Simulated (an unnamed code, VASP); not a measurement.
# TiSi: VASP beside the unnamed code, part 2 of 2

Aim: how closely do two programs agree when they are given the same cell, functional and k mesh? The cell is generated by rule, not measured, and may not be a known phase. The cell is taken from a series of runs on this material, whose earlier steps may have relaxed, scaled, displaced or heated it; both programs get it as it stands.

VASP 6.6.1 and the unnamed code.

So far: The structure; VASP: zone-centre phonons, PBEsol.

## (2) VASP: zone-centre phonons, PBEsol (continued)

Level of this step: PBEsol; plane waves and PAW (Ti_sv, Si); invented cell (VASP).

Numbers of over 12 decimals in the logs are rounded to 6 here.

OUTCAR, selected parts (step 2):

```text
ion  position               nearest neighbor table
   1  0.000  0.961  0.039-   4 2.66   4 2.66   3 2.66   3 2.66   3 2.76   3 2.76   4 2.76   4 2.76

  LATTYP: Found a base centered orthorhombic cell.
 ALAT       =     5.8409834898
 B/A-ratio  =     1.2349965035
 C/A-ratio  =     0.4591172780

 Subroutine GETGRP returns: Found  8 space group operations
 (whereof  4 operations were pure point group operations)

The static configuration has the point symmetry C_2v.
 The point group associated with its full space group is D_2h.

 Found    147 irreducible k-points:

   k-points           NKPTS =    147   k-points in BZ     NKDIM =    147   number of bands    NBANDS=     22

   dimension x,y,z NGX =    20 NGY =   36 NGZ =   36
   dimension x,y,z NGXF=    40 NGYF=   72 NGZF=   72

   ENCUT  =  500.0 eV  36.75 Ry    6.06 a.u.   4.89  8.46  8.46*2*pi/ulx,y,z

   NELECT =      32.0000    total number of electrons

 k-points in reciprocal lattice and weights: Automatic mesh
   0.00000000  0.00000000  0.00000000       0.001
   0.08333333  0.00000000  0.00000000       0.003
   0.16666667  0.00000000  0.00000000       0.003
   0.25000000  0.00000000  0.00000000       0.003
   0.33333333  0.00000000  0.00000000       0.003
   0.41666667  0.00000000  0.00000000       0.003
   0.50000000  0.00000000  0.00000000       0.001
   0.00000000  0.12500000  0.00000000       0.005
   0.08333333  0.12500000  0.00000000       0.010
[...]
0.41666667  0.50000000  0.50000000       0.003
   0.50000000  0.50000000  0.50000000       0.001

 average (electrostatic) potential at core
       1 -69.8029       2 -69.8029       3 -78.6583       4 -78.6583

  Total        0.0122186      0.0164999      0.0213268      0.0000000      0.0000000      0.0000000
  in kB        0.3465086      0.4679244      0.6048086      0.0000000      0.0000000      0.0000000
  external PRESSURE =       0.4730806 kB  Pullay stress =       0.0000000 kB

  energy-cutoff  :      500.00
  volume of cell :       56.50
      direct lattice vectors                 reciprocal lattice vectors
    -2.681696441  0.000000000  0.000000000    -0.372898284  0.000000000  0.000000000
     0.000000000 -2.920491745 -3.606797093     0.000000000 -0.171204045 -0.138627150
     0.000000000 -2.920491745  3.606797093     0.000000000 -0.171204045  0.138627150

 POSITION                                       TOTAL-FORCE (eV/Angst)
 -----------------------------------------------------------------------------------
      0.00000     -2.92049     -3.32452         0.000000      0.000000      0.000531
      0.00000     -2.92049     -0.28228         0.000000      0.000000     -0.000531
     -1.34085     -1.71453      1.80340         0.000000     -0.003037      0.000000
     -1.34085     -4.12645      1.80340         0.000000      0.003037      0.000000
 -----------------------------------------------------------------------------------
    total drift:                                0.000000      0.000000     -0.000000

 Eigenvectors and eigenvalues of the dynamical matrix
 ----------------------------------------------------

   1 f  =   12.527918 THz    78.715231 2PiTHz  417.886368 cm-1    51.811283 meV
             X         Y         Z           dx          dy          dz
      0.000000 -2.920492 -3.324516    -0.000000   -0.000000    0.256770
      0.000000 -2.920492 -0.282282     0.000000   -0.000000   -0.256770
     -1.340848 -1.714534  1.803399    -0.000000    0.658839    0.000000
     -1.340848 -4.126449  1.803399     0.000000   -0.658839   -0.000000

   2 f  =   10.054373 THz    63.173490 2PiTHz  335.377793 cm-1    41.581528 meV
             X         Y         Z           dx          dy          dz
      0.000000 -2.920492 -3.324516    -0.000000   -0.000000   -0.430534
      0.000000 -2.920492 -0.282282    -0.000000    0.000000   -0.430534
     -1.340848 -1.714534  1.803399     0.000000   -0.000000    0.560928
     -1.340848 -4.126449  1.803399     0.000000   -0.000000    0.560928

   3 f  =   10.043308 THz    63.103965 2PiTHz  335.008694 cm-1    41.535766 meV
             X         Y         Z           dx          dy          dz
      0.000000 -2.920492 -3.324516    -0.000000    0.436912   -0.000000
      0.000000 -2.920492 -0.282282    -0.000000   -0.436912   -0.000000
     -1.340848 -1.714534  1.803399     0.000000    0.000000    0.555975
     -1.340848 -4.126449  1.803399     0.000000    0.000000   -0.555975

   4 f  =    8.340954 THz    52.407759 2PiTHz  278.224274 cm-1    34.495398 meV
             X         Y         Z           dx          dy          dz
      0.000000 -2.920492 -3.324516    -0.000000    0.429934   -0.000000
      0.000000 -2.920492 -0.282282    -0.000000    0.429934    0.000000
     -1.340848 -1.714534  1.803399     0.000000   -0.561388    0.000000
     -1.340848 -4.126449  1.803399     0.000000   -0.561388   -0.000000

   5 f  =    6.712738 THz    42.177377 2PiTHz  223.912839 cm-1    27.761641 meV
             X         Y         Z           dx          dy          dz
      0.000000 -2.920492 -3.324516     0.430154    0.000000   -0.000000
      0.000000 -2.920492 -0.282282     0.430154    0.000000    0.000000
     -1.340848 -1.714534  1.803399    -0.561219    0.000000    0.000000
     -1.340848 -4.126449  1.803399    -0.561219   -0.000000    0.000000

   6 f  =    5.871146 THz    36.889500 2PiTHz  195.840360 cm-1    24.281099 meV
             X         Y         Z           dx          dy          dz
      0.000000 -2.920492 -3.324516    -0.000000   -0.000000   -0.000000
      0.000000 -2.920492 -0.282282    -0.000000   -0.000000    0.000000
     -1.340848 -1.714534  1.803399     0.707107    0.000000    0.000000
     -1.340848 -4.126449  1.803399    -0.707107   -0.000000   -0.000000

   7 f  =    5.659661 THz    35.560696 2PiTHz  188.785954 cm-1    23.406465 meV
             X         Y         Z           dx          dy          dz
      0.000000 -2.920492 -3.324516     0.000000    0.000000    0.658839
      0.000000 -2.920492 -0.282282     0.000000    0.000000   -0.658839
     -1.340848 -1.714534  1.803399    -0.000000   -0.256770    0.000000
     -1.340848 -4.126449  1.803399    -0.000000    0.256770   -0.000000

   8 f  =    4.863729 THz    30.559714 2PiTHz  162.236552 cm-1    20.114760 meV
             X         Y         Z           dx          dy          dz
      0.000000 -2.920492 -3.324516     0.000000    0.555975   -0.000000
      0.000000 -2.920492 -0.282282     0.000000   -0.555975   -0.000000
     -1.340848 -1.714534  1.803399     0.000000   -0.000000   -0.436912
     -1.340848 -4.126449  1.803399    -0.000000   -0.000000    0.436912

   9 f/i=    0.000204 THz     0.001282 2PiTHz    0.006807 cm-1     0.000844 meV
             X         Y         Z           dx          dy          dz
      0.000000 -2.920492 -3.324516    -0.000000    0.561388   -0.000000
      0.000000 -2.920492 -0.282282    -0.000000    0.561388   -0.000000
     -1.340848 -1.714534  1.803399    -0.000000    0.429934   -0.000000
     -1.340848 -4.126449  1.803399    -0.000000    0.429934   -0.000000

  10 f/i=    0.002472 THz     0.015534 2PiTHz    0.082469 cm-1     0.010225 meV
             X         Y         Z           dx          dy          dz
      0.000000 -2.920492 -3.324516    -0.561219   -0.000000    0.000000
      0.000000 -2.920492 -0.282282    -0.561219   -0.000000    0.000000
     -1.340848 -1.714534  1.803399    -0.430154   -0.000000    0.000000
     -1.340848 -4.126449  1.803399    -0.430154   -0.000000    0.000000

  11 f/i=    0.010510 THz     0.066037 2PiTHz    0.350582 cm-1     0.043467 meV
             X         Y         Z           dx          dy          dz
      0.000000 -2.920492 -3.324516    -0.000000   -0.000000   -0.560928
      0.000000 -2.920492 -0.282282    -0.000000   -0.000000   -0.560928
     -1.340848 -1.714534  1.803399    -0.000000   -0.000000   -0.430534
     -1.340848 -4.126449  1.803399    -0.000000   -0.000000   -0.430534

  12 f/i=    1.000538 THz     6.286566 2PiTHz   33.374358 cm-1     4.137891 meV
             X         Y         Z           dx          dy          dz
      0.000000 -2.920492 -3.324516    -0.707107   -0.000000    0.000000
      0.000000 -2.920492 -0.282282     0.707107   -0.000000   -0.000000
     -1.340848 -1.714534  1.803399     0.000000   -0.000000    0.000000
     -1.340848 -4.126449  1.803399     0.000000   -0.000000    0.000000

 ELASTIC MODULI CONTR FROM IONIC RELAXATION (kBar)
 Direction    XX          YY          ZZ          XY          YZ          ZX
 --------------------------------------------------------------------------------
 XX         -32.6940    132.7537    -73.1183     -0.0000     -0.0000      0.0000
 YY         132.7537   -544.6430    306.7574      0.0000      0.0000     -0.0000
 ZZ         -73.1183    306.7574   -180.8964     -0.0000     -0.0000      0.0000
 XY          -0.0000      0.0000     -0.0000     -0.0542     -0.0000      0.0000
 YZ          -0.0000      0.0000     -0.0000     -0.0000    -26.0325      0.0000
 ZX           0.0000     -0.0000      0.0000      0.0000      0.0000      0.0000
 --------------------------------------------------------------------------------
```

## (3) the unnamed code: zone-centre phonons, PBEsol

The unnamed code runs on its default PAW (the set named soft_2) files.

The same cell, functional, mesh and smearing now go to the unnamed code, which takes its cutoff from its data sets.

Input file input.yaml:

```yaml
crystal:
  lattice:
    - [-2.6816964407, 0.0, 0.0]
    - [0.0, -2.9204917449, -3.6067970935]
    - [0.0, -2.9204917449, 3.6067970935]
  atoms:
    - { symbol: Ti, position: [0.0, -0.0391318882, 0.0391318882] }
    - { symbol: Ti, position: [0.0, 0.5391318882, 0.4608681118] }
    - { symbol: Si, position: [0.5, 0.043535226, 0.543535226] }
    - { symbol: Si, position: [0.5, 0.456464774, -0.043535226] }
kpoints:
  mp_grid: { grid: [12, 8, 8] }
hamiltonian:
  xc: pbesol
scf:
  occupations: { method: methfessel_paxton, width: 0.15 }
output:
  eigenvalues: true
phonons:
  method: dfpt
```

Command:

```
$ dft run input.yaml --threads 4 --pin off --max-ram 7168MiB --backend cpu --events-out ev --progress --plain --runs-dir out
```

Log:

```text
zone centre: on kpoints.mp_grid the ground state, and the responses unless they are solved on pairs of k-points, stand on 238 of the mesh's 768 k-points, reduced under 2 symmetry operations, with k and −k counted as one. Each operation leaves every solved displacement unchanged or reverses it
Engine: dft, aarch64-unknown-linux-gnu
Pseudopotentials: kind: paw
Pseudopotential: Ti, paw, valence charge 12, recommended cutoff 420 eV (normal), Ti.paw
Pseudopotential: Si, paw, valence charge 4, recommended cutoff 420 eV (normal), Si.paw
Functional definition: PBEsol
  exchange = pbesol_x
  correlation = pbesol_c
Crystal: 4 atoms, lattice volume = 56.496 Å³
Basis set: ecut = 420 eV, 1105 PW (Γ), exchange–correlation on 36×64×64 points (8 copies of the dense FFT grid, shifted against one another)
Bands: 20, of which v1, the nominal top of the filled ones, is band 16 counted from 1 (15 counted from 0)
Symmetry: 8 space group operations
k-points: 238 of 768 (irreducible under 2 space group operations, time reversal used)
Non-local potential: Ti, projectors of the file, l = 0: 3, l = 1: 2, l = 2: 3, l = 3: 1
Non-local potential: Si, projectors of the file, l = 0: 2, l = 1: 2, l = 2: 2
PAW form: soft (Blöchl's): semilocal exchange-correlation on the pseudo side does not see the compensation charge
PAW frozen core: Ti, regenerated for the run's functional, and the local potential with it (the file was generated under x = pbe(κ = 0.804, μ = 0.219515), c = pbe(β = 0.066725))
PAW frozen core: Si, regenerated for the run's functional, and the local potential with it (the file was generated under x = pbe(κ = 0.804, μ = 0.219515), c = pbe(β = 0.066725))
PAW one-centre angular grid: Ti, 590 points (default); XC on 64 Gauss nodes
PAW one-centre angular grid: Si, 110 points (default); XC on 64 Gauss nodes
Initial density: superposition of atomic densities (neutral atoms: chi_scale 0, normalization atom), corrected by the library's trained network
Initial wavefunctions: pseudopotential atomic-orbital guess
Functional: x = pbesol(κ = 0.804, μ = 0.123457), c = pbesol(β = 0.046)
SCF iter   1: F=—  HF=-6193.271406 eV  |F-HF|=—  |Δ(HF+E_count)|=         —  Δρ=4.94e-3  dr2=9.14e-3  ethr=1.77e-3  ⟨swp⟩=5.1  Hψ=48683  notcnv=0
automatic band count: the SCF goes on with 24 bands, as 20 were too few: they end inside the smearing window of the response
preconditioner: auto → Kerker (q_TF=auto, 2.482 Å⁻¹)  [metal: Δε(μ)=0.023 eV  Ē_g=6.394 eV  σ=0.150 eV  W_gap=0.13  n_scr=10 (ndim 8)  ℏωp=19.8 eV  f_vac=0.000  D(μ)=2.14/eV (n_scr^D=10)]
SCF iter   2: F=—  HF=-6193.269568 eV  |F-HF|=—  |Δ(HF+E_count)|=   1.84e-3  S|Δr|=    0.00e0  Δρ=2.65e-3  dr2=3.05e-3  ethr=2.86e-5  ⟨swp⟩=1.1  Hψ=7636  notcnv=0
SCF iter   3: F=—  HF=-6193.268962 eV  |F-HF|=—  |Δ(HF+E_count)|=   6.06e-4  S|Δr|=    0.00e0  Δρ=4.84e-4  dr2=2.06e-4  ethr=9.53e-6  ⟨swp⟩=2.5  Hψ=8268  notcnv=0
SCF iter   4: F=—  HF=-6193.268916 eV  |F-HF|=—  |Δ(HF+E_count)|=   4.60e-5  S|Δr|=    0.00e0  Δρ=6.05e-5  dr2=1.04e-6  ethr=6.44e-7  ⟨swp⟩=2.0  Hψ=6998  notcnv=0
SCF iter   5: F=—  HF=-6193.268915 eV  |F-HF|=—  |Δ(HF+E_count)|=   1.67e-6  S|Δr|=    0.00e0  Δρ=1.50e-5  dr2=1.24e-7  ethr=3.26e-9  ⟨swp⟩=2.5  Hψ=7851  notcnv=0
SCF iter   6: F=—  HF=-6193.268915 eV  |F-HF|=—  |Δ(HF+E_count)|=   2.45e-8  S|Δr|=    0.00e0  Δρ=2.63e-6  dr2=3.85e-9  ethr=3.88e-10  ⟨swp⟩=2.0  Hψ=6821  notcnv=0
SCF iter   7: F=—  HF=-6193.268915 eV  |F-HF|=—  |Δ(HF+E_count)|=   1.03e-9  S|Δr|=    0.00e0  Δρ=5.51e-7  dr2=1.28e-10  ethr=1.20e-11  ⟨swp⟩=2.3  Hψ=7946  notcnv=0
SCF iter   8: F=-6193.268915 eV  HF=-6193.268915 eV  |F-HF|=0.00e0  |Δ(HF+E_count)|=  3.46e-11  S|Δr|=    0.00e0  Δρ=1.05e-7  dr2=5.27e-12  ethr=1.00e-12  ⟨swp⟩=8.2  Hψ=25644  notcnv=0
SCF 1 converged in 8 iterations: F = -6193.268915 eV  dr2 = 5.27e-12
  greatest PAW one-centre occupation: 0.999 electrons in one spin orbital (limit 2), on the Ti atom at site 1 (counted from 0), in its partial waves of l = 0
DFPT response loops at Γ: preconditioner auto → Kerker (q_TF=auto, 2.482 Å⁻¹) (partly filled bands, converged f_vac=0.000); β = 1.00, the filter's whole step (`scf.mixing.beta` (0.50) is not read by the response loops under this deck's `scf.mixing.preconditioner`; to damp them name `kerker` or `kerker_dos`, under which they read `scf.mixing.beta`, and type it under 1.00, their step now; both keys bind the ground state too); Broyden in place of MSR1
SCF converged after 8 iterations
Stability not checked: this state was not tested for a lower state beside it, because cold or Methfessel-Paxton smearing, or corrected tetrahedra, fill the levels in a way that the test cannot read (fill_not_monotonic; see scf.lower_state_search)
Free energy (F): -6193.268915 eV
Harris-Foulkes:  -6193.268915 eV  (|F-HF|=0.00e0)
Internal energy: -6193.269484 eV  (E = F + TS)
E sigma→0 (E₀):  -6193.269057 eV
Entropy (-TS):   0.000569 eV (0.142 meV/atom)
Fermi energy:    13.985396 eV
Step filling:    the computed levels leave a gap of 0.0000 eV = 0.0 smearing widths at the electron count; against every level under it full and every level over it empty, smearing changes F+E_penalty+E_count by +0.531 meV and its σ→0 estimate by +0.388 meV
--- Per-component energies (eV) ---
  E_band       = -240.009199
  E_kinetic    = 636.655186
  E_local      = -1868.190484  (includes V_loc(G=0)·N_el)
  E_nonlocal   = 70.944906
  E_hartree    = 806.333183
  E_xc         = -308.296693
  E_vxc        = -344.021886  (∫ρ·V_xc dr)
  E_paw        = -3044.158881  (= ΣΔE_a)
  E_vpaw       = -348.063442  (= ΣTr[D̂ρ^β])
  E_aug_tail   = 0.000227  (compensation charges beyond the density's cutoff)
  E_ewald      = -2486.898817
  E_core_change = 0.341890  (= ΣΔE_core)
  E_smearing   = 0.000569  (= −TS)
  E_closure    = 0.000000  (closes the sum)
  Σ components = -6193.268915   (vs F -6193.268915, Δ=0.00e0)
--- Band table (eV; the first three rows and the last of 238) ---
  k-point 0: bands = [... 12 lower, 11.1420, 11.9235, 12.4210, 12.5269, 15.6347, 15.8772, 16.0132, 16.4507, ... 4 higher]
  k-point 1: bands = [... 12 lower, 11.1718, 11.9748, 12.3938, 12.7303, 15.5139, 15.8918, 15.9922, 16.4213, ... 4 higher]
  k-point 2: bands = [... 12 lower, 10.7881, 12.1380, 12.4722, 12.9481, 15.3197, 15.9049, 15.9621, 16.3514, ... 4 higher]
  k-point 237: bands = [... 12 lower, 10.9029, 11.0698, 12.4721, 12.8280, 14.1045, 14.1387, 14.3958, 15.0085, ... 4 higher]
--- Phonons (Γ-DFPT): 6 representative perturbations + reference, on 238 of 768 k-points (Σ response iterations 18) ---
  k mesh reduced under 2 symmetry operations, with k and −k counted as one. Each operation leaves every solved displacement unchanged or reverses it
  ASR residual: 5.834e-5 → 0.000e0 eV/Å²; symmetrization residual: 1.081e-6 eV/Å²
  ASR residual per site (eV/Å²): 5.83e-5 5.83e-5 2.62e-5 2.62e-5
  Γ frequencies (cm⁻¹): -34.96 0.00 0.00 0.00 162.89 188.23 195.41 223.28 277.19 334.56 334.57 417.28
  non-analytic LO–TO correction: not included (Born effective charges unavailable; polar crystals: no LO–TO splitting at Γ)
```

Wall time 41 s (4 threads of Arm Neoverse V2, shared host).

In the SCF lines HF is the Harris–Foulkes energy and dr2 the Hartree energy of the density residual, in eV; the loop may stop once dr2 is under the threshold and the program's other checks hold. Hψ counts applications of the Hamiltonian.

## (4) Differences

Known differences besides the potentials themselves: the cutoff is 420 eV in the unnamed code and 500 eV in VASP; the unnamed code makes its cores anew for this functional, VASP keeps those of its PBE data sets. Total energies have different zeros and are not compared.

The two programs side by side:

```
                                              quantity  unnamed  VASP  difference
optical mode 1 (imaginary, printed as negative) (cm⁻¹)   -35.0  -33.4        -1.6
                                 optical mode 2 (cm⁻¹)   162.9  162.2     +0.40 %
                                 optical mode 3 (cm⁻¹)   188.2  188.8     -0.29 %
                                 optical mode 4 (cm⁻¹)   195.4  195.8     -0.22 %
                                 optical mode 5 (cm⁻¹)   223.3  223.9     -0.28 %
                                 optical mode 6 (cm⁻¹)   277.2  278.2     -0.37 %
                                 optical mode 7 (cm⁻¹)   334.6  335.0     -0.13 %
                                 optical mode 8 (cm⁻¹)   334.6  335.4     -0.24 %
                                 optical mode 9 (cm⁻¹)   417.3  417.9     -0.15 %
```

Modes are paired by rising frequency, not by their patterns, so a pair may set unlike modes beside each other; they are those without the splitting of longitudinal modes.

## (5) What came out

| Property | Result |
| --- | --- |
| r.m.s. difference of the optical zone-centre modes, each program's sorted by frequency (zone-centre phonons, PBEsol) | 0.83 cm⁻¹ |

In words: The r.m.s. difference of the optical zone-centre modes, each program's sorted by frequency is 0.83 cm⁻¹ (zone-centre phonons, PBEsol). How closely two codes agree says nothing of how well the functional describes the real material.

[Lines on the potential files, build, host, timing and source positions are cut from VASP's logs without a mark.]

[Logs are printed without paths, hosts, clocks, repeated set-up lines and the standing remarks that a program may print on its own settings, such as how far it seeks lower states.]

[Hosts, paths, dates, database ids (printed as entryN), source tags and the programs' standing remarks are cut or masked in the printed files.]

[VASP runs that did not converge can be left out without a line of their own.]
